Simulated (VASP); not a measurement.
Calculation: LDA (Ceperley-Alder, Perdew-Zunger), VASP's LDA PAW potentials (set 64) (plane waves; VASP 6.6.1).

Input for VASP

**INCAR**
```
SYSTEM = BN
PREC = Accurate
ENCUT = 520
EDIFF = 1E-8
NELM = 100
ALGO = Normal
LREAL = .FALSE.
LASPH = .TRUE.
ISMEAR = 0
SIGMA = 0.01
LWAVE = .FALSE.
LCHARG = .FALSE.
LEPSILON = .TRUE.
```

File KPOINTS:
```
Automatic mesh
0
Gamma
13 13 13
0 0 0
```

POSCAR:
```
BN
1
    0.0000000000     1.7917979681     1.7917979681
    1.7917979681     0.0000000000     1.7917979681
    1.7917979681     1.7917979681     0.0000000000
B N
1 1
Direct
  0.0000000000   0.0000000000   0.0000000000
  0.2500000000   0.2500000000   0.2500000000
```

POTCAR, in this order: B N (LDA.64 set). Program: vasp_std.

Output of the run:

### OUTCAR
```


 HEAD OF MICROSCOPIC STATIC DIELECTRIC TENSOR (INDEPENDENT PARTICLE, excluding Hartree and local field effects)
 ------------------------------------------------------
           4.720570     0.000000     0.000000
          -0.000000     4.720570     0.000000
           0.000000     0.000000     4.720570
 ------------------------------------------------------

 MACROSCOPIC STATIC DIELECTRIC TENSOR (including local field effects in DFT)
 ------------------------------------------------------
           4.566114     0.000000     0.000000
           0.000000     4.566114    -0.000000
          -0.000000     0.000000     4.566114
 ------------------------------------------------------

 PIEZOELECTRIC TENSOR (including local field effects)  for field in x, y, z        (e  Angst)
          XX          YY          ZZ          XY          YZ          ZX
  --------------------------------------------------------------------------------
  x     0.00000     0.00000    -0.00000     0.00000    -0.73834     0.00000
  y     0.00000    -0.00000     0.00000     0.00000     0.00000    -0.73834
  z    -0.00000     0.00000     0.00000    -0.73834     0.00000     0.00000

 PIEZOELECTRIC TENSOR (including local field effects)  for field in x, y, z        (C/m^2)
          XX          YY          ZZ          XY          YZ          ZX
  --------------------------------------------------------------------------------
  x     0.00000     0.00000    -0.00000     0.00000    -1.02818     0.00000
  y     0.00000    -0.00000     0.00000     0.00000     0.00000    -1.02818
  z    -0.00000     0.00000     0.00000    -1.02818     0.00000     0.00000

 BORN EFFECTIVE CHARGES (including local field effects) (in |e|, cummulative output)
 ---------------------------------------------------------------------------------
 ion    1
    1     1.87387     0.00000     0.00000
    2     0.00000     1.87387     0.00000
    3     0.00000     0.00000     1.87387
 ion    2
    1    -1.87387     0.00000     0.00000
    2     0.00000    -1.87387     0.00000
    3     0.00000     0.00000    -1.87387
```
(Selected blocks of OUTCAR.)

OUTCAR:
```
 val. band max:        7.7202092984   @ k =   0.0000   0.0000   0.0000

 cond. band min:      12.1712163776   @ k =   0.4615   0.4615   0.0000


 Fermi energy:         7.8009651413

 k-point     1 :       0.0000    0.0000    0.0000
  band No.  band energies     occupation
      1     -12.6490      2.00000
      2       7.7202      2.00000
      3       7.7202      2.00000
      4       7.7202      2.00000
      5      16.5265      0.00000
      6      16.5265      0.00000
      7      16.5265      0.00000
      8      18.5880      0.00000

 k-point     2 :       0.0769    0.0000    0.0000
  band No.  band energies     occupation
      1     -12.5014      2.00000
      2       6.9255      2.00000
      3       7.5590      2.00000
      4       7.5590      2.00000
      5      16.7606      0.00000
      6      16.7696      0.00000
      7      16.7696      0.00000
      8      19.0289      0.00000

 k-point     3 :       0.1538    0.0000    0.0000
  band No.  band energies     occupation
      1     -12.0627      2.00000
      2       5.0385      2.00000
      3       7.1570      2.00000
      4       7.1570      2.00000
      5      17.1571      0.00000
      6      17.3539      0.00000
      7      17.3539      0.00000
      8      20.1222      0.00000

 k-point     4 :       0.2308    0.0000    0.0000
  band No.  band energies     occupation
      1     -11.3480      2.00000
      2       2.7474      2.00000
      3       6.6728      2.00000
      4       6.6728      2.00000
      5      17.5342      0.00000
      6      17.9599      0.00000
      7      17.9599      0.00000
      8      21.2928      0.00000

 k-point     5 :       0.3077    0.0000    0.0000
  band No.  band energies     occupation
      1     -10.3941      2.00000
      2       0.4423      2.00000
      3       6.2333      2.00000
      4       6.2333      2.00000
      5      17.8709      0.00000
      6      18.3284      0.00000
      7      18.3284      0.00000
...
```

The compound is BN in the zinc blende structure. It was relaxed first.
